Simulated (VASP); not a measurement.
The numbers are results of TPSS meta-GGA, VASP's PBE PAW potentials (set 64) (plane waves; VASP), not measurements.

VASP ran on this input.

**POSCAR**
```
Te
1
    2.1980042588    -3.8070547636     0.0000000000
    2.1980042588     3.8070547636    -0.0000000000
    0.0000000000    -0.0000000000     5.8583661971
Te
3
Direct
  1.0000000000   0.2811410115   0.6666670000
  0.7188589885   0.7188589885   0.0000000000
  0.2811410115   1.0000000000   0.3333330000
```

### INCAR
```
SYSTEM = Te
PREC = Accurate
ENCUT = 520
EDIFF = 1E-6
NELM = 100
ALGO = Normal
LREAL = .FALSE.
LASPH = .TRUE.
ISMEAR = 0
SIGMA = 0.05
METAGGA = TPSS
LMIXTAU = .TRUE.
LMAXMIX = 4
LWAVE = .FALSE.
LCHARG = .FALSE.
IBRION = 2
ISIF = 3
NSW = 60
EDIFFG = -0.02
```

### KPOINTS
```
Automatic mesh
0
Gamma
5 5 4
0 0 0
```

POTCAR, in this order: Te (PBE.64 set). Program: vasp_std.

The run wrote:

**OSZICAR**
```
...
DAV:   5    -0.332433045014E+02   -0.31094E-05   -0.10384E-05   452   0.323E-02    0.248E-02
DAV:   6    -0.332432814523E+02    0.23049E-04   -0.15579E-05   442   0.430E-02    0.941E-03
DAV:   7    -0.332433072448E+02   -0.25793E-04   -0.12823E-05   442   0.388E-02    0.171E-03
DAV:   8    -0.332433087051E+02   -0.14603E-05   -0.56870E-07   226   0.751E-03    0.104E-03
DAV:   9    -0.332433088218E+02   -0.11665E-06   -0.60256E-08   221   0.244E-03
   4 F= -.33243309E+02 E0= -.33243309E+02  d E =-.860292E-02
       N       E                     dE             d eps       ncg     rms          rms(c)
DAV:   1    -0.332476664768E+02   -0.43578E-02   -0.14947E+00   442   0.726E+00    0.626E-01
DAV:   2    -0.332562284962E+02   -0.85620E-02   -0.69746E-02   502   0.171E+00    0.206E-01
DAV:   3    -0.332560840574E+02    0.14444E-03   -0.15238E-03   492   0.304E-01    0.122E-01
DAV:   4    -0.332559290424E+02    0.15501E-03   -0.59296E-04   497   0.163E-01    0.827E-02
DAV:   5    -0.332559618166E+02   -0.32774E-04   -0.66022E-05   452   0.796E-02    0.679E-02
DAV:   6    -0.332558183174E+02    0.14350E-03   -0.84840E-05   442   0.101E-01    0.206E-02
DAV:   7    -0.332559684842E+02   -0.15017E-03   -0.81234E-05   442   0.989E-02    0.349E-03
DAV:   8    -0.332559797562E+02   -0.11272E-04   -0.42322E-06   452   0.206E-02    0.286E-03
DAV:   9    -0.332559800006E+02   -0.24439E-06   -0.18734E-07   221   0.460E-03
   5 F= -.33255980E+02 E0= -.33255980E+02  d E =-.212741E-01
       N       E                     dE             d eps       ncg     rms          rms(c)
DAV:   1    -0.332559153958E+02    0.64360E-04   -0.15323E-01   442   0.233E+00    0.192E-01
DAV:   2    -0.332567763700E+02   -0.86097E-03   -0.70483E-03   502   0.546E-01    0.651E-02
DAV:   3    -0.332567621120E+02    0.14258E-04   -0.15908E-04   492   0.973E-02    0.381E-02
DAV:   4    -0.332567488247E+02    0.13287E-04   -0.55367E-05   497   0.500E-02    0.261E-02
DAV:   5    -0.332567513545E+02   -0.25298E-05   -0.70001E-06   452   0.257E-02    0.205E-02
DAV:   6    -0.332567383432E+02    0.13011E-04   -0.88215E-06   442   0.321E-02    0.654E-03
DAV:   7    -0.332567528764E+02   -0.14533E-04   -0.75513E-06   442   0.300E-02    0.132E-03
DAV:   8    -0.332567539203E+02   -0.10439E-05   -0.37457E-07   221   0.616E-03    0.753E-04
DAV:   9    -0.332567539958E+02   -0.75461E-07   -0.38285E-08   221   0.197E-03
   6 F= -.33256754E+02 E0= -.33256754E+02  d E =-.220481E-01
       N       E                     dE             d eps       ncg     rms          rms(c)
DAV:   1    -0.332607712246E+02   -0.40173E-02   -0.14609E-01   442   0.200E+00    0.264E-01
DAV:   2    -0.332588638470E+02    0.19074E-02   -0.54983E-03   452   0.493E-01    0.163E-01
DAV:   3    -0.332577764293E+02    0.10874E-02   -0.24888E-03   452   0.274E-01    0.133E-01
DAV:   4    -0.332577626413E+02    0.13788E-04   -0.10410E-04   512   0.696E-02    0.156E-01
DAV:   5    -0.332576459595E+02    0.11668E-03   -0.79580E-05   442   0.938E-02    0.135E-02
DAV:   6    -0.332577453993E+02   -0.99440E-04   -0.10966E-04   442   0.121E-01    0.358E-02
DAV:   7    -0.332577602753E+02   -0.14876E-04   -0.86494E-06   442   0.310E-02    0.791E-03
DAV:   8    -0.332577600377E+02    0.23763E-06   -0.19352E-07   241   0.463E-03
   7 F= -.33257760E+02 E0= -.33257760E+02  d E =-.100604E-02
       N       E                     dE             d eps       ncg     rms          rms(c)
DAV:   1    -0.332581461422E+02   -0.38587E-03   -0.16173E-02   442   0.665E-01    0.877E-02
DAV:   2    -0.332579335419E+02    0.21260E-03   -0.61121E-04   452   0.164E-01    0.534E-02
DAV:   3    -0.332578111794E+02    0.12236E-03   -0.27920E-04   452   0.922E-02    0.447E-02
DAV:   4    -0.332578095880E+02    0.15914E-05   -0.11075E-05   502   0.236E-02    0.512E-02
DAV:   5    -0.332577911301E+02    0.18458E-04   -0.11332E-05   442   0.360E-02    0.393E-03
DAV:   6    -0.332578061533E+02   -0.15023E-04   -0.15535E-05   442   0.460E-02    0.125E-02
DAV:   7    -0.332578080905E+02   -0.19372E-05   -0.10309E-06   266   0.109E-02    0.324E-03
DAV:   8    -0.332578080048E+02    0.85644E-07   -0.54139E-08   221   0.264E-03
   8 F= -.33257808E+02 E0= -.33257808E+02  d E =-.105401E-02
       N       E                     dE             d eps       ncg     rms          rms(c)
DAV:   1    -0.332585518181E+02   -0.74373E-03   -0.41895E-02   442   0.112E+00    0.205E-01
DAV:   2    -0.332585108179E+02    0.41000E-04   -0.16503E-03   472   0.263E-01    0.475E-02
DAV:   3    -0.332584980656E+02    0.12752E-04   -0.86172E-05   502   0.673E-02    0.362E-02
DAV:   4    -0.332584747685E+02    0.23297E-04   -0.54962E-05   467   0.463E-02    0.242E-02
DAV:   5    -0.332584731413E+02    0.16272E-05   -0.19322E-05   447   0.422E-02    0.102E-02
DAV:   6    -0.332584798010E+02   -0.66596E-05   -0.10691E-05   442   0.329E-02    0.472E-03
DAV:   7    -0.332584831346E+02   -0.33337E-05   -0.21832E-06   306   0.159E-02    0.324E-03
DAV:   8    -0.332584836437E+02   -0.50909E-06   -0.19080E-07   221   0.414E-03
   9 F= -.33258484E+02 E0= -.33258484E+02  d E =-.675639E-03
       N       E                     dE             d eps       ncg     rms          rms(c)
DAV:   1    -0.332591186059E+02   -0.63547E-03   -0.76970E-02   442   0.152E+00    0.280E-01
DAV:   2    -0.332590427569E+02    0.75849E-04   -0.30378E-03   472   0.356E-01    0.644E-02
DAV:   3    -0.332590184464E+02    0.24310E-04   -0.15770E-04   502   0.908E-02    0.494E-02
DAV:   4    -0.332589769933E+02    0.41453E-04   -0.10197E-04   467   0.630E-02    0.327E-02
DAV:   5    -0.332589750911E+02    0.19022E-05   -0.34074E-05   447   0.554E-02    0.135E-02
DAV:   6    -0.332589865560E+02   -0.11465E-04   -0.18383E-05   442   0.427E-02    0.616E-03
DAV:   7    -0.332589922214E+02   -0.56653E-05   -0.39377E-06   442   0.210E-02    0.471E-03
DAV:   8    -0.332589930706E+02   -0.84927E-06   -0.25020E-07   251   0.501E-03
  10 F= -.33258993E+02 E0= -.33258993E+02  d E =-.118507E-02
       N       E                     dE             d eps       ncg     rms          rms(c)
DAV:   1    -0.332591056931E+02   -0.11347E-03   -0.30892E-01   442   0.305E+00    0.574E-01
DAV:   2    -0.332588033419E+02    0.30235E-03   -0.12242E-02   467   0.715E-01    0.130E-01
DAV:   3    -0.332587041453E+02    0.99197E-04   -0.62539E-04   507   0.181E-01    0.101E-01
DAV:   4    -0.332585429534E+02    0.16119E-03   -0.42007E-04   467   0.128E-01    0.652E-02
DAV:   5    -0.332585402521E+02    0.27013E-05   -0.13326E-04   457   0.108E-01    0.272E-02
DAV:   6    -0.332585832924E+02   -0.43040E-04   -0.69946E-05   442   0.834E-02    0.127E-02
DAV:   7    -0.332586044080E+02   -0.21116E-04   -0.15981E-05   442   0.423E-02    0.934E-03
DAV:   8    -0.332586078826E+02   -0.34746E-05   -0.11827E-06   321   0.111E-02    0.209E-03
DAV:   9    -0.332586083618E+02   -0.47922E-06   -0.32611E-07   221   0.505E-03
  11 F= -.33258608E+02 E0= -.33258608E+02  d E =-.800357E-03
       N       E                     dE             d eps       ncg     rms          rms(c)
DAV:   1    -0.332593684144E+02   -0.76053E-03   -0.15573E-01   442   0.216E+00    0.397E-01
DAV:   2    -0.332591686301E+02    0.19978E-03   -0.61644E-03   467   0.507E-01    0.905E-02
DAV:   3    -0.332591112696E+02    0.57361E-04   -0.32319E-04   507   0.129E-01    0.695E-02
DAV:   4    -0.332590381539E+02    0.73116E-04   -0.20348E-04   467   0.892E-02    0.453E-02
DAV:   5    -0.332590380829E+02    0.71072E-07   -0.63033E-05   457   0.744E-02    0.186E-02
DAV:   6    -0.332590604403E+02   -0.22357E-04   -0.33022E-05   442   0.568E-02    0.887E-03
DAV:   7    -0.332590682860E+02   -0.78458E-05   -0.75382E-06   442   0.287E-02    0.655E-03
DAV:   8    -0.332590696192E+02   -0.13331E-05   -0.50398E-07   246   0.716E-03    0.128E-03
DAV:   9    -0.332590697577E+02   -0.13853E-06   -0.14344E-07   221   0.332E-03
  12 F= -.33259070E+02 E0= -.33259070E+02  d E =-.126175E-02
```

OUTCAR:
```
------------------------ aborting loop because EDIFF is reached ----------------------------------------
  FORCE on cell =-STRESS in cart. coord.  units (eV):
  Direction    XX          YY          ZZ          XY          YZ          ZX
  --------------------------------------------------------------------------------------
  Total        0.0264082      0.0264082     -0.0204655      0.0000000      0.0000000      0.0000000
  in kB        0.4048722      0.4048721     -0.3137632      0.0000000      0.0000000      0.0000000
  external PRESSURE =       0.1653270 kB  Pullay stress =       0.0000000 kB
  volume of cell :      104.50
      direct lattice vectors                 reciprocal lattice vectors
     2.237165627 -3.874884228  0.000000000     0.223497087 -0.129036113  0.000000000
     2.237165627  3.874884228 -0.000000000     0.223497087  0.129036113 -0.000000000
     0.000000000  0.000000000  6.027598075    -0.000000000  0.000000000  0.165903563
 POSITION                                       TOTAL-FORCE (eV/Angst)
 -----------------------------------------------------------------------------------
      2.82894     -2.84990      4.01840         0.009165      0.015874      0.000000
      3.29078      0.00000      0.00000        -0.018330     -0.000000      0.000000
      2.82894      2.84990      2.00920         0.009165     -0.015874     -0.000000
 -----------------------------------------------------------------------------------
    total drift:                               -0.000172     -0.000385      0.000014
  FREE ENERGIE OF THE ION-ELECTRON SYSTEM (eV)
  ---------------------------------------------------
  free  energy   TOTEN  =       -33.2590697577 eV

  energy  without entropy=      -33.2590697577  energy(sigma->0) =      -33.25906976

 reached required accuracy - stopping structural energy minimisation
```
(Selected blocks of OUTCAR.)

CONTCAR:
```
Te
   1.00000000000000
     2.2371656272317022   -3.8748842280741917    0.0000000000000000
     2.2371656272317022    3.8748842280741917   -0.0000000000000000
     0.0000000000000000    0.0000000000000000    6.0275980752131924
  Te
     3
Direct
     0.9999999999991394    0.2645197303868794    0.6666669999999968
     0.7354802696139808    0.7354802696139808    0.0000000000000000
     0.2645197303868794    0.9999999999991394    0.3333330000000032
```

### OUTCAR
```
 val. band max:        5.4206901417   @ k =   0.4000   0.2000   0.5000

 cond. band min:       6.1382021758   @ k =   0.0000   0.0000   0.5000


 Fermi energy:         5.6672469021

 k-point     1 :       0.0000    0.0000    0.0000
  band No.  band energies     occupation
      1      -8.0293      2.00000
      2      -4.7883      2.00000
      3      -4.7883      2.00000
      4       2.6165      2.00000
      5       2.8498      2.00000
      6       2.8498      2.00000
      7       3.9522      2.00000
      8       3.9522      2.00000
      9       4.8203      2.00000
     10       6.5803      0.00000
     11       6.5803      0.00000
     12       7.2840      0.00000
     13      10.5772      0.00000

 k-point     2 :       0.2000   -0.0000    0.0000
  band No.  band energies     occupation
      1      -7.7718      2.00000
      2      -4.8823      2.00000
      3      -4.7145      2.00000
      4       1.3170      2.00000
      5       1.9889      2.00000
      6       2.4542      2.00000
      7       4.3325      2.00000
      8       4.6034      2.00000
      9       4.7392      2.00000
     10       6.4826      0.00000
     11       6.5996      0.00000
     12       7.2375      0.00000
     13       9.8085      0.00000

 k-point     3 :       0.4000    0.0000    0.0000
  band No.  band energies     occupation
      1      -7.1757      2.00000
      2      -5.3147      2.00000
      3      -4.5772      2.00000
      4       0.7475      2.00000
      5       1.2827      2.00000
      6       1.9982      2.00000
      7       2.6549      2.00000
      8       4.5086      2.00000
      9       4.7297      2.00000
     10       6.4880      0.00000
     11       6.6407      0.00000
     12       8.7839      0.00000
     13       8.8556      0.00000

 k-point     4 :       0.2000    0.2000    0.0000
  band No.  band energies     occupation
      1      -7.3291      2.00000
      2      -5.0580      2.00000
      3      -4.7416      2.00000
...
```

Energy and stress use the plane-wave basis of the starting cell. Unless said otherwise, spin-orbit coupling is left out, though it shifts the bands of the heavy elements here. The band edges are read on the 5×5×4 mesh, which misses the H point, where trigonal tellurium has its smallest gap, so the gap between them is too wide.

The compound is Te in the trig structure. This run relaxes it. Symmetry was kept, so distortions that lower it aren't found. The start is the result of an earlier pass.
